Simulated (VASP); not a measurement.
OSZICAR of a VASP run on BN (relaxed from the wurtzite structure, space group P6_3mc):

File OSZICAR:
```
       N       E                     dE             d eps       ncg     rms          rms(c)
DAV:   1     0.586331066734E+02    0.58633E+02   -0.97368E+03  1008   0.150E+03
DAV:   2    -0.355115898942E+02   -0.94145E+02   -0.87908E+02  1428   0.323E+02
DAV:   3    -0.385976908060E+02   -0.30861E+01   -0.30730E+01  1344   0.570E+01
DAV:   4    -0.386163393286E+02   -0.18649E-01   -0.18639E-01  1248   0.470E+00
DAV:   5    -0.386165661412E+02   -0.22681E-03   -0.22672E-03  1324   0.473E-01    0.949E+00
DAV:   6    -0.368433115116E+02    0.17733E+01   -0.43575E+00  1264   0.185E+01    0.464E+00
DAV:   7    -0.366603657095E+02    0.18295E+00   -0.25042E-01  1232   0.536E+00    0.269E+00
DAV:   8    -0.366172157720E+02    0.43150E-01   -0.72343E-02  1164   0.241E+00    0.234E-01
DAV:   9    -0.366161248664E+02    0.10909E-02   -0.27929E-03  1276   0.602E-01    0.124E-01
DAV:  10    -0.366162007493E+02   -0.75883E-04   -0.18677E-04  1252   0.140E-01    0.234E-02
DAV:  11    -0.366161987307E+02    0.20187E-05   -0.39852E-05  1316   0.581E-02    0.112E-02
DAV:  12    -0.366161992134E+02   -0.48272E-06   -0.36029E-06  1240   0.189E-02
   1 F= -.35183922E+02 E0= -.35183922E+02  d E =-.351839E+02
```

### Question
Which electronic solver shows in the log?

### Answer
It is blocked Davidson (ALGO = Normal, or the opening steps of other solvers). The INCAR had ALGO = Normal.

### Question
Can the final energy be trusted as converged?

### Answer
The calculation finished and met its thresholds. It stopped with EDIFF = 1E-6, NELM = 100, NSW = 40 and EDIFFG = -0.02 after 1 ionic step (PBEsol GGA, plane waves, VASP's PBE PAW potentials (set 64)).

The structure was generated: BN was put into the wurtzite type (P6_3mc), which need not be its known phase. It was relaxed first under an external pressure of 10 GPa, and this run keeps that pressure (PSTRESS = 100, in kbar). The F and E0 of the last line are therefore the enthalpy E + PV, -35.184 eV per cell, while the energy itself is -36.616 eV, as in the last DAV line.
